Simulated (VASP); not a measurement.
Computed with PBEsol GGA, VASP's PBE PAW potentials (set 64) (plane waves; VASP 6.6.1).

VASP ran on this input.

**INCAR**
```
SYSTEM=MgSe(110) slab
PREC=Normal; ENCUT=400; LREAL=.False.
LASPH=.True.
EDIFF=1E-6; NELM=100; NELMIN=4
ALGO=Normal; LMAXMIX=4
ISMEAR=0; SIGMA=0.05
GGA=PS
LWAVE=.False.; LCHARG=.False.; LORBIT=11
LVHAR=.True.
DIPOL=0.5 0.5 0.5
LDIPOL=.True.; IDIPOL=3
```

### KPOINTS
```
Automatic mesh
0
Gamma
5 4 1
```

POSCAR:
```
MgSe(110) slab
1
    3.8524236737     0.0000000000     0.0000000000
    0.0000000000     5.4481498430     0.0000000000
    0.0000000000     0.0000000000    26.5247156448
Mg Se
6 6
Direct
  0.0000000000   0.0000000000   0.3300525775
  0.5000000000   0.5000000000   0.3816697477
  0.0000000000   0.0000000000   0.4699042461
  0.5000000000   0.5000000000   0.5300957539
  0.0000000000   0.0000000000   0.6183302523
  0.5000000000   0.5000000000   0.6699474225
  0.5000000000   0.0000000000   0.3936151755
  0.0000000000   0.5000000000   0.3143207970
  0.5000000000   0.0000000000   0.5386912404
  0.0000000000   0.5000000000   0.4613087596
  0.5000000000   0.0000000000   0.6856792030
  0.0000000000   0.5000000000   0.6063848245
```

POTCAR, in this order: Mg Se (PBE.64 set). Program: vasp_std. Read from the step before: WAVECAR.

The run wrote:

**OSZICAR**
```
       N       E                     dE             d eps       ncg     rms          rms(c)
DAV:   1    -0.465040312543E+02   -0.46504E+02   -0.75479E-05   725   0.554E-02    0.736E-03
DAV:   2    -0.465040220870E+02    0.91673E-05   -0.26674E-05   656   0.297E-02    0.513E-03
DAV:   3    -0.465040195720E+02    0.25150E-05   -0.10117E-05   640   0.151E-02    0.336E-03
DAV:   4    -0.465040195499E+02    0.22111E-07   -0.27872E-06   570   0.701E-03
   1 F= -.46504020E+02 E0= -.46504020E+02  d E =-.692419E-15
```

OUTCAR:
```
------------------------ aborting loop because EDIFF is reached ----------------------------------------
  FORCE on cell =-STRESS in cart. coord.  units (eV):
  Direction    XX          YY          ZZ          XY          YZ          ZX
  --------------------------------------------------------------------------------------
  Total        3.9435796     -7.7734091      0.1985747      0.0000000      0.0000000      0.0000000
  in kB       11.3492555    -22.3711485      0.5714795      0.0000000      0.0000000      0.0000000
  external PRESSURE =      -3.4834712 kB  Pullay stress =       0.0000000 kB
  volume of cell :      556.72
      direct lattice vectors                 reciprocal lattice vectors
     3.852423674  0.000000000  0.000000000     0.259576849  0.000000000  0.000000000
     0.000000000  5.448149843  0.000000000     0.000000000  0.183548549  0.000000000
     0.000000000  0.000000000 26.524715645     0.000000000  0.000000000  0.037700687
 POSITION                                       TOTAL-FORCE (eV/Angst)
 -----------------------------------------------------------------------------------
      0.00000      0.00000      8.75455         0.000000      0.000000     -0.013587
      1.92621      2.72407     10.12368         0.000000      0.000000     -0.009207
      0.00000      0.00000     12.46408         0.000000      0.000000     -0.006698
      1.92621      2.72407     14.06064         0.000000      0.000000      0.006698
      0.00000      0.00000     16.40103         0.000000      0.000000      0.009207
      1.92621      2.72407     17.77016         0.000000      0.000000      0.013587
      1.92621      0.00000     10.44053         0.000000      0.000000     -0.003275
      0.00000      2.72407      8.33727         0.000000      0.000000     -0.003517
      1.92621      0.00000     14.28863         0.000000      0.000000      0.003337
      0.00000      2.72407     12.23608         0.000000      0.000000     -0.003337
      1.92621      0.00000     18.18745         0.000000      0.000000      0.003517
      0.00000      2.72407     16.08419         0.000000      0.000000      0.003275
 -----------------------------------------------------------------------------------
    total drift:                               -0.000000      0.000000     -0.000000
  FREE ENERGIE OF THE ION-ELECTRON SYSTEM (eV)
  ---------------------------------------------------
  free  energy   TOTEN  =       -46.5040195499 eV

  energy  without entropy=      -46.5040195499  energy(sigma->0) =      -46.50401955

 total charge

# of ion       s       p       d       tot
------------------------------------------
    1        0.157   0.115   0.029   0.300
    2        0.149   0.127   0.034   0.310
    3        0.144   0.124   0.034   0.302
    4        0.144   0.124   0.034   0.302
    5        0.149   0.127   0.034   0.310
    6        0.157   0.115   0.029   0.300
    7        1.440   2.503   0.015   3.957
    8        1.440   2.423   0.010   3.873
    9        1.437   2.483   0.013   3.934
   10        1.437   2.483   0.013   3.934
   11        1.440   2.423   0.010   3.873
   12        1.440   2.503   0.015   3.957
--------------------------------------------------
tot          9.535  15.549   0.269  25.353
```
(Selected blocks of OUTCAR.)

The cell is a thin slab with vacuum, built from MgSe (rock salt): (110) face.
